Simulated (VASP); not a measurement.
Here is the system:

```
CELL_PARAMETERS angstrom
      7.89216     0.00000     0.00000
      0.00000     7.89216     0.00000
      0.00000     0.00000    11.83823
ATOMIC_POSITIONS crystal
  Sr 0.99309 0.99577 0.00345
  Sr 0.01268 0.00994 0.34693
  Sr 0.01141 0.01163 0.66293
  Sr 0.99368 0.50645 0.00291
  Sr 0.01246 0.48963 0.34636
  Sr 0.01209 0.48881 0.66295
  Sr 0.50586 0.99545 0.00338
  Sr 0.48850 0.00952 0.34673
  Sr 0.48501 0.01103 0.66356
  Sr 0.50509 0.50625 0.00284
  Sr 0.48874 0.48977 0.34595
  Sr 0.48435 0.48892 0.66352
  Ti 0.25453 0.25315 0.17007
  Ti 0.24277 0.25388 0.84105
  Ti 0.25556 0.75209 0.17719
  Ti 0.24954 0.75016 0.51162
  Ti 0.24053 0.75626 0.84343
  Ti 0.75410 0.25401 0.17944
  Ti 0.74930 0.24925 0.51227
  Ti 0.74293 0.25818 0.84111
  Ti 0.75532 0.75233 0.18450
  Ti 0.74827 0.74934 0.51751
  Ti 0.74109 0.75859 0.84467
  O  0.24591 0.99646 0.15147
  O  0.99519 0.24797 0.15518
  O  0.25028 0.25143 0.99856
  O  0.24884 0.98819 0.50340
  O  0.98922 0.25008 0.49844
  O  0.25262 0.24534 0.31980
  O  0.25591 0.99730 0.83440
  O  0.99933 0.24656 0.84405
  O  0.24616 0.25515 0.68084
  O  0.24568 0.50095 0.15708
  O  0.99558 0.74806 0.15549
  O  0.25012 0.74729 0.99744
  O  0.25112 0.51288 0.49798
  O  0.99616 0.75194 0.48823
  O  0.24980 0.75643 0.32904
  O  0.25544 0.49846 0.83647
  O  0.00317 0.74335 0.81761
  O  0.25152 0.74570 0.66751
  O  0.74460 0.99742 0.15552
  O  0.50219 0.24815 0.15227
  O  0.75069 0.24852 0.99473
  O  0.75323 0.99924 0.48921
  O  0.51117 0.25016 0.50202
  O  0.74716 0.25083 0.33004
  O  0.75599 0.99889 0.82524
  O  0.50266 0.24657 0.84096
  O  0.75231 0.24881 0.66707
  O  0.74476 0.50005 0.15491
  O  0.49995 0.74795 0.15544
  O  0.75071 0.74947 0.99737
  O  0.75256 0.50052 0.48981
  O  0.50381 0.75446 0.48761
  O  0.75046 0.74869 0.33455
  O  0.75604 0.49638 0.82515
  O  0.50257 0.74306 0.81806
  O  0.75004 0.75066 0.66654
```
Cell charge +2.

Method: PBE GGA, VASP's PBE PAW potentials (set 64) (plane waves; VASP). Settings: PREC = Normal, LREAL = Auto, ISYM = 0, NELECT = 378.0, EDIFF = 1E-5, 400 eV cut-off, 1×1×1 Γ-centred mesh, Gaussian smearing of 0.050 eV, potentials Sr_sv Ti O. Starting moments (MAGMOM): 59*0.0339. The cell's moment is fixed (NUPDOWN = 2).

At this cut-off the stress carries a Pulay error, which pulls relaxed volumes low. The cell is charged, with a uniform compensating background. The supercell is sampled at Γ alone, which is coarse: total energies, pressure and levels can be off, energies of defects by several tenths of an eV.

Question: The ions are relaxed. What does this cell relax into?

Answer: 
```
CELL_PARAMETERS angstrom
      7.89216     0.00000     0.00000
      0.00000     7.89216     0.00000
      0.00000     0.00000    11.83823
ATOMIC_POSITIONS crystal
  Sr 0.98753 0.00296 0.00390
  Sr 0.00782 0.01864 0.34844
  Sr 0.00280 0.01178 0.66853
  Sr 0.99551 0.50729 0.00568
  Sr 0.01107 0.49438 0.34734
  Sr 0.00486 0.49091 0.66306
  Sr 0.50332 0.00560 0.00551
  Sr 0.49723 0.01855 0.34686
  Sr 0.49213 0.01418 0.66747
  Sr 0.49915 0.50757 0.00639
  Sr 0.49780 0.49692 0.34481
  Sr 0.49027 0.49175 0.65990
  Ti 0.25357 0.25963 0.17701
  Ti 0.24308 0.25492 0.84515
  Ti 0.25375 0.76645 0.17730
  Ti 0.24867 0.75284 0.50377
  Ti 0.24368 0.75584 0.84187
  Ti 0.75482 0.26099 0.17696
  Ti 0.74916 0.25242 0.51108
  Ti 0.74279 0.25873 0.84207
  Ti 0.75495 0.75820 0.17968
  Ti 0.74996 0.75203 0.51088
  Ti 0.74099 0.75618 0.84061
  O  0.24248 0.99541 0.13623
  O  0.99628 0.23223 0.15941
  O  0.25219 0.28394 0.99794
  O  0.24954 0.00232 0.52579
  O  0.99018 0.25246 0.50565
  O  0.24810 0.22743 0.32670
  O  0.25484 0.99402 0.83298
  O  0.00211 0.22331 0.83493
  O  0.25113 0.27091 0.67503
  O  0.24239 0.50083 0.17737
  O  0.99845 0.73558 0.15863
  O  0.25140 0.72324 0.99328
  O  0.25514 0.52117 0.49378
  O  0.99901 0.75372 0.48639
  O  0.25027 0.79359 0.33053
  O  0.25390 0.49125 0.80764
  O  0.00418 0.72844 0.82478
  O  0.25229 0.76663 0.66119
  O  0.73999 0.99416 0.16074
  O  0.49739 0.23245 0.16149
  O  0.74864 0.24168 0.99658
  O  0.75324 0.99941 0.48785
  O  0.51198 0.25023 0.50366
  O  0.75148 0.25513 0.33088
  O  0.75969 0.99010 0.82275
  O  0.50197 0.22401 0.83342
  O  0.75012 0.24490 0.66770
  O  0.74030 0.49406 0.15329
  O  0.49481 0.73532 0.15988
  O  0.74892 0.74894 0.99458
  O  0.75228 0.50068 0.49243
  O  0.50400 0.75625 0.48653
  O  0.75007 0.73724 0.32934
  O  0.76280 0.49183 0.82432
  O  0.50137 0.72523 0.82374
  O  0.75199 0.74698 0.66213
```
Cell charge +2. The cell ends with 2.00 μB, on the first 30 sites 0.00 0.00 0.00 0.00 0.00 -0.01 0.00 0.00 0.00 0.00 0.00 -0.01 0.04 -0.07 0.04 -0.01 -0.03 0.04 0.00 -0.04 0.04 -0.05 -0.04 -0.11 -0.11 0.01 -0.27 0.42 -0.01 0.12 μB.

Question: How much energy does the relaxation gain?

Answer: The energy (σ→0) changes by -14.7 meV/atom, in 66 ionic steps, to -457.0036 eV. The first 25 steps:

| step | E(σ→0) (eV) | max force (eV/Å) | pressure (GPa) | volume (Å³) |
|---|---|---|---|---|
| 1 | -456.1387 | 1.195 | -3.46 | 737.36 |
| 2 | -456.3594 | 1.490 | -3.89 | 737.36 |
| 3 | -456.3594 | 1.496 | -3.89 | 737.36 |
| 4 | -456.5190 | 0.508 | -3.78 | 737.36 |
| 5 | -456.5378 | 0.658 | -3.70 | 737.36 |
| 6 | -456.6403 | 0.355 | -3.47 | 737.36 |
| 7 | -456.6557 | 0.689 | -3.30 | 737.36 |
| 8 | -456.7272 | 0.410 | -3.49 | 737.36 |
| 9 | -456.7296 | 0.506 | -3.52 | 737.36 |
| 10 | -456.8006 | 0.309 | -3.71 | 737.36 |
| 11 | -456.8097 | 0.540 | -3.80 | 737.36 |
| 12 | -456.8542 | 0.241 | -3.74 | 737.36 |
| 13 | -456.8554 | 0.362 | -3.72 | 737.36 |
| 14 | -456.8798 | 0.466 | -3.64 | 737.36 |
| 15 | -456.8800 | 0.415 | -3.65 | 737.36 |
| 16 | -456.8955 | 0.223 | -3.66 | 737.36 |
| 17 | -456.8956 | 0.316 | -3.66 | 737.36 |
| 18 | -456.9069 | 0.188 | -3.68 | 737.36 |
| 19 | -456.9067 | 0.276 | -3.69 | 737.36 |
| 20 | -456.9158 | 0.141 | -3.69 | 737.36 |
| 21 | -456.9154 | 0.304 | -3.69 | 737.36 |
| 22 | -456.9240 | 0.110 | -3.72 | 737.36 |
| 23 | -456.9242 | 0.167 | -3.73 | 737.36 |
| 24 | -456.9308 | 0.136 | -3.70 | 737.36 |
| 25 | -456.9311 | 0.212 | -3.69 | 737.36 |

The cell is a supercell with a defect, built from SrTiO3 (cubic perovskite, the ideal cubic form; the compound distorts at low or room temperature): vac_Ti, charge +2.
